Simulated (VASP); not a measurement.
OSZICAR of a VASP run on HgS (zinc blende):

**OSZICAR**
```
       N       E                     dE             d eps       ncg     rms          rms(c)
DAV:   1     0.118953509307E+03    0.11895E+03   -0.87369E+03  1464   0.124E+03
DAV:   2     0.424588047014E+01   -0.11471E+03   -0.10839E+03  1621   0.287E+02
DAV:   3    -0.829721439592E+00   -0.50756E+01   -0.50487E+01  1766   0.618E+01
DAV:   4    -0.869510908644E+00   -0.39789E-01   -0.39780E-01  1611   0.568E+00
DAV:   5    -0.870082332461E+00   -0.57142E-03   -0.57141E-03  1746   0.679E-01    0.941E+00
DAV:   6    -0.467324623971E+00    0.40276E+00   -0.88476E-01  2169   0.147E+01    0.726E+00
DAV:   7    -0.461794298409E+00    0.55303E-02   -0.15504E-01  1496   0.332E+00    0.342E+00
DAV:   8    -0.459619945531E+00    0.21744E-02   -0.18073E-02  1596   0.197E+00    0.259E-01
DAV:   9    -0.459282420843E+00    0.33752E-03   -0.27858E-03  1696   0.882E-01    0.797E-02
DAV:  10    -0.459306240519E+00   -0.23820E-04   -0.24870E-04  1561   0.204E-01    0.666E-02
DAV:  11    -0.459309145280E+00   -0.29048E-05   -0.17467E-05  1701   0.344E-02    0.718E-02
DAV:  12    -0.459315491137E+00   -0.63459E-05   -0.59392E-06  1621   0.163E-02    0.914E-02
DAV:  13    -0.459366799825E+00   -0.51309E-04   -0.16801E-04  1466   0.804E-02    0.230E-01
DAV:  14    -0.459346561671E+00    0.20238E-04   -0.12563E-05  1621   0.394E-02    0.155E-01
DAV:  15    -0.459331456244E+00    0.15105E-04   -0.24552E-05  1476   0.304E-02    0.483E-02
DAV:  16    -0.459329691414E+00    0.17648E-05   -0.36908E-06  1636   0.122E-02    0.890E-03
DAV:  17    -0.459329568348E+00    0.12307E-06   -0.66750E-07  1601   0.541E-03    0.884E-03
DAV:  18    -0.459329571260E+00   -0.29111E-08   -0.86744E-08  1050   0.304E-03
   1 F= -.45932957E+00 E0= -.45937482E+00  d E =0.135759E-03
```

Which electronic solver shows in the log?

It is blocked Davidson (ALGO = Normal, or the opening steps of other solvers). The INCAR had ALGO = Normal.

Can the final energy be trusted as converged?

Self-consistency was reached. It stopped with EDIFF = 1E-7, NELM = 100 (vdW-DF-cx, plane waves, VASP's PBE PAW potentials (set 64)).

The compound is HgS in the zinc blende structure, metacinnabar; cinnabar is the stable form. This cell is one point of a volume scan, at 1.03 of the reference volume.
